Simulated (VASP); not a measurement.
Given:

```
Mo3Si
1.0
    4.85991     0.00000     0.00000
    0.00000     4.85991     0.00000
    0.00000     0.00000     4.85991
Si Mo
2 6
Direct
  0.50000   0.50000   0.50000
  0.00000   0.00000   0.00000
  0.25000   0.00000   0.50000
  0.50000   0.25000   0.00000
  0.50000   0.75000   0.00000
  0.75000   0.00000   0.50000
  0.00000   0.50000   0.75000
  0.00000   0.50000   0.25000
```

Method: PBEsol GGA, VASP's PBE PAW potentials (set 64) (plane waves; VASP). Numerical set-up: 480 eV cut-off, 10×10×10 Γ-centred mesh, first-order Methfessel-Paxton smearing of 0.10 eV, potentials Si Mo_sv.

Each row applies one change to this cell, which was relaxed at other settings and keeps the small stress of the first row; at a fixed cut-off the stress holds a Pulay part, so it need not integrate to ΔE exactly. Stress is in GPa, positive when the cell is compressed.

```json
[
 {"change": "none", "ΔE (meV/atom)": "0.0", "σxx": "0.80", "σyy": "0.80", "σzz": "0.80", "largest shear component, with its sign (GPa)": "0.00", "largest force (eV/Å)": "0.000"},
 {"change": "isotropic strain of +0.5 %", "ΔE (meV/atom)": "1.5", "σxx": "-3.14", "σyy": "-3.14", "σzz": "-3.14", "largest shear component, with its sign (GPa)": "0.00", "largest force (eV/Å)": "0.000"},
 {"change": "isotropic strain of -0.5 %", "ΔE (meV/atom)": "4.0", "σxx": "5.03", "σyy": "5.03", "σzz": "5.03", "largest shear component, with its sign (GPa)": "0.00", "largest force (eV/Å)": "0.000"},
 {"change": "isotropic strain of +1.0 %", "ΔE (meV/atom)": "8.3", "σxx": "-6.82", "σyy": "-6.82", "σzz": "-6.82", "largest shear component, with its sign (GPa)": "0.00", "largest force (eV/Å)": "0.000"},
 {"change": "isotropic strain of -1.0 %", "ΔE (meV/atom)": "13.7", "σxx": "9.56", "σyy": "9.56", "σzz": "9.56", "largest shear component, with its sign (GPa)": "0.00", "largest force (eV/Å)": "0.000"},
 {"change": "isotropic strain of +1.5 %", "ΔE (meV/atom)": "20.0", "σxx": "-10.24", "σyy": "-10.24", "σzz": "-10.24", "largest shear component, with its sign (GPa)": "0.00", "largest force (eV/Å)": "0.000"},
 {"change": "isotropic strain of -1.5 %", "ΔE (meV/atom)": "(withheld)", "σxx": "(withheld)", "σyy": "(withheld)", "σzz": "(withheld)", "largest shear component, with its sign (GPa)": "(withheld)", "largest force (eV/Å)": "(withheld)"},
 {"change": "isotropic strain of +2.0 %", "ΔE (meV/atom)": "(withheld)", "σxx": "(withheld)", "σyy": "(withheld)", "σzz": "(withheld)", "largest shear component, with its sign (GPa)": "(withheld)", "largest force (eV/Å)": "(withheld)"},
 {"change": "isotropic strain of -2.0 %", "ΔE (meV/atom)": "51.5", "σxx": "19.58", "σyy": "19.58", "σzz": "19.58", "largest shear component, with its sign (GPa)": "0.00", "largest force (eV/Å)": "0.000"},
 {"change": "isotropic strain of +2.5 %", "ΔE (meV/atom)": "57.2", "σxx": "-16.37", "σyy": "-16.37", "σzz": "-16.37", "largest shear component, with its sign (GPa)": "0.00", "largest force (eV/Å)": "0.000"},
 {"change": "isotropic strain of -2.5 %", "ΔE (meV/atom)": "80.3", "σxx": "25.12", "σyy": "25.12", "σzz": "25.12", "largest shear component, with its sign (GPa)": "0.00", "largest force (eV/Å)": "0.000"},
 {"change": "isotropic strain of +3.0 %", "ΔE (meV/atom)": "82.4", "σxx": "-19.11", "σyy": "-19.11", "σzz": "-19.11", "largest shear component, with its sign (GPa)": "0.00", "largest force (eV/Å)": "0.000"},
 {"change": "isotropic strain of -3.0 %", "ΔE (meV/atom)": "116.0", "σxx": "31.02", "σyy": "31.02", "σzz": "31.02", "largest shear component, with its sign (GPa)": "0.00", "largest force (eV/Å)": "0.000"}
]
```

Task: Complete the blanks.

Result: 
- isotropic strain of -1.5 %, ΔE (meV/atom): 29.4
- isotropic strain of -1.5 %, σxx: 14.41
- isotropic strain of -1.5 %, σyy: 14.41
- isotropic strain of -1.5 %, σzz: 14.41
- isotropic strain of -1.5 %, largest shear component, with its sign (GPa): 0.00
- isotropic strain of -1.5 %, largest force (eV/Å): 0.000
- isotropic strain of +2.0 %, ΔE (meV/atom): 36.4
- isotropic strain of +2.0 %, σxx: -13.42
- isotropic strain of +2.0 %, σyy: -13.42
- isotropic strain of +2.0 %, σzz: -13.42
- isotropic strain of +2.0 %, largest shear component, with its sign (GPa): 0.00
- isotropic strain of +2.0 %, largest force (eV/Å): 0.000

Failed runs are left out, and for metals the shear rows, which the mesh's noise covers.

The compound is Mo3Si in the A15 structure.
